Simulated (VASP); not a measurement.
Input:

```
SnGe62
1.0
   11.56740     0.00000     0.00000
    0.00000    11.56740     0.00000
    0.00000     0.00000    11.56740
Ge Sn
62 1
Cartesian
  5.78370   0.00000   0.00000
  7.22962   1.44592   1.44592
  8.67555   2.89185   0.00000
 10.12147   4.33777   1.44592
  8.67555   0.00000   2.89185
 10.12147   1.44592   4.33777
  0.00000   0.00000   0.00000
  1.44592   1.44592   1.44592
  2.89185   2.89185   0.00000
  4.33777   4.33777   1.44592
  5.78370   5.78370   0.00000
  7.22962   7.22962   1.44592
  8.67555   8.67555   0.00000
 10.12147  10.12147   1.44592
  2.89185   0.00000   2.89185
  4.33777   1.44592   4.33777
  5.82625   2.88037   2.87089
  8.68748   5.78041   2.86684
 10.12147   7.22962   4.33777
  5.78370   0.00000   5.78370
  7.22962   1.44592   7.22962
  8.67966   2.93867   5.79226
 10.12147   4.33777   7.22962
  8.67555   0.00000   8.67555
 10.12147   1.44592  10.12147
  0.00000   5.78370   0.00000
  1.44592   7.22962   1.44592
  2.89185   8.67555   0.00000
  4.33777  10.12147   1.44592
  0.00000   2.89185   2.89185
  1.44592   4.33777   4.33777
  2.89185   5.78370   2.89185
  4.33777   7.22962   4.33777
  5.78370   8.67555   2.89185
  7.22962  10.12147   4.33777
  0.00000   0.00000   5.78370
  1.44592   1.44592   7.22962
  2.89185   2.89185   5.78370
  4.33777   4.33777   7.22962
  7.22962   7.22962   7.22962
  8.67555   8.67555   5.78370
 10.12147  10.12147   7.22962
  2.89185   0.00000   8.67555
  4.33777   1.44592  10.12147
  5.78370   2.89185   8.67555
  7.22962   4.33777  10.12147
  8.67555   5.78370   8.67555
 10.12147   7.22962  10.12147
  0.00000   8.67555   2.89185
  1.44592  10.12147   4.33777
  0.00000   5.78370   5.78370
  1.44592   7.22962   7.22962
  2.89185   8.67555   5.78370
  4.33777  10.12147   7.22962
  0.00000   2.89185   8.67555
  1.44592   4.33777  10.12147
  2.89185   5.78370   8.67555
  4.33777   7.22962  10.12147
  5.78370   8.67555   8.67555
  7.22962  10.12147  10.12147
  0.00000   8.67555   8.67555
  1.44592  10.12147  10.12147
  5.81724   5.75052   5.82504
```
Cell charge -2.

Method: PBE GGA, VASP's PBE PAW potentials (set 64) (plane waves; VASP). Numerical set-up: PREC = Normal, LREAL = Auto, ISYM = 0, NELECT = 254.0, EDIFF = 1E-5, 400 eV cut-off, 1×1×1 Γ-centred mesh, Gaussian smearing of 0.050 eV, potentials Ge Sn.

The cell is charged, with a uniform compensating background. The supercell is sampled at Γ alone, which is coarse: total energies, pressure and levels can be off, energies of defects by several tenths of an eV.

**Question.** The ions are relaxed. Which structure does the run end with?

**Answer.** 
```
SnGe62
1.0
   11.56740     0.00000     0.00000
    0.00000    11.56740     0.00000
    0.00000     0.00000    11.56740
Ge Sn
62 1
Direct
  0.49920   0.00109   0.00118
  0.62315   0.13034   0.13037
  0.74804   0.25206   0.00251
  0.86975   0.37704   0.13031
  0.74799   0.00257   0.25217
  0.86963   0.13045   0.37716
  0.00011   0.00002   0.99997
  0.12186   0.12647   0.12643
  0.24993   0.24770   0.00074
  0.37538   0.37595   0.12559
  0.50060   0.49956   0.00012
  0.62421   0.62475   0.12559
  0.75252   0.75009   0.00072
  0.87363   0.87824   0.12641
  0.24994   0.00070   0.24762
  0.37542   0.12567   0.37578
  0.50218   0.25986   0.25961
  0.74030   0.49796   0.25954
  0.87445   0.62467   0.37573
  0.50059   0.00029   0.49950
  0.62420   0.12566   0.62481
  0.74040   0.25993   0.49824
  0.87456   0.37600   0.62486
  0.75246   0.00068   0.75008
  0.87364   0.12645   0.87815
  0.99904   0.50091   0.00121
  0.12469   0.62651   0.12417
  0.25054   0.74953   0.99771
  0.37364   0.87538   0.12413
  0.99746   0.25210   0.25216
  0.12460   0.37587   0.37587
  0.24824   0.49961   0.24773
  0.37580   0.62427   0.36774
  0.50053   0.75184   0.24778
  0.62423   0.87548   0.37592
  0.99895   0.00114   0.50102
  0.12469   0.12413   0.62657
  0.24823   0.24765   0.49952
  0.37563   0.36751   0.62435
  0.63264   0.62437   0.62436
  0.75245   0.75177   0.49947
  0.87590   0.87537   0.62651
  0.25045   0.99773   0.74981
  0.37360   0.12409   0.87566
  0.50040   0.24769   0.75193
  0.62423   0.37585   0.87547
  0.75244   0.49965   0.75199
  0.87608   0.62648   0.87565
  0.99940   0.75018   0.24761
  0.12508   0.87502   0.37483
  0.99992   0.49956   0.49946
  0.12552   0.62392   0.62387
  0.25291   0.74736   0.50008
  0.37633   0.87468   0.62392
  0.99947   0.24764   0.75016
  0.12512   0.37483   0.87493
  0.25273   0.50015   0.74727
  0.37631   0.62392   0.87444
  0.50015   0.74740   0.74729
  0.62539   0.87497   0.87501
  0.00233   0.74966   0.74972
  0.12454   0.87550   0.87566
  0.52911   0.47095   0.47117
```
Cell charge -2.

**Question.** How much energy does the relaxation gain?

**Answer.** The energy (σ→0) changes by -9.3 meV/atom, in 21 ionic steps.

```
step  E(σ→0) (eV)  max force (eV/Å)  pressure (GPa)  volume (Å³)
----  -----------  ----------------  --------------  -----------
1       -266.6460             1.637            3.80      1547.77
2       -266.9933             0.717            3.71      1547.77
3       -267.0498             0.512            3.68      1547.77
4       -267.0970             0.327            3.64      1547.77
5       -267.1097             0.251            3.60      1547.77
6       -267.1295             0.228            3.57      1547.77
7       -267.1446             0.194            3.51      1547.77
8       -267.1648             0.163            3.47      1547.77
9       -267.1790             0.197            3.38      1547.77
10      -267.1798             0.164            3.39      1547.77
11      -267.1938             0.141            3.35      1547.77
12      -267.2066             0.118            3.29      1547.77
13      -267.1987             0.192            3.16      1547.77
14      -267.2093             0.100            3.25      1547.77
15      -267.2190             0.073            3.22      1547.77
16      -267.2205             0.069            3.20      1547.77
17      -267.2233             0.053            3.20      1547.77
18      -267.2244             0.051            3.19      1547.77
19      -267.2265             0.031            3.19      1547.77
20      -267.2272             0.038            3.19      1547.77
21      -267.2290             0.024            3.20      1547.77
```

The cell is a supercell with a defect, built from Ge (diamond): Sn_Ge-vac_Ge, charge -2. The run is not spin-polarised, so no state with unpaired spins was tried.
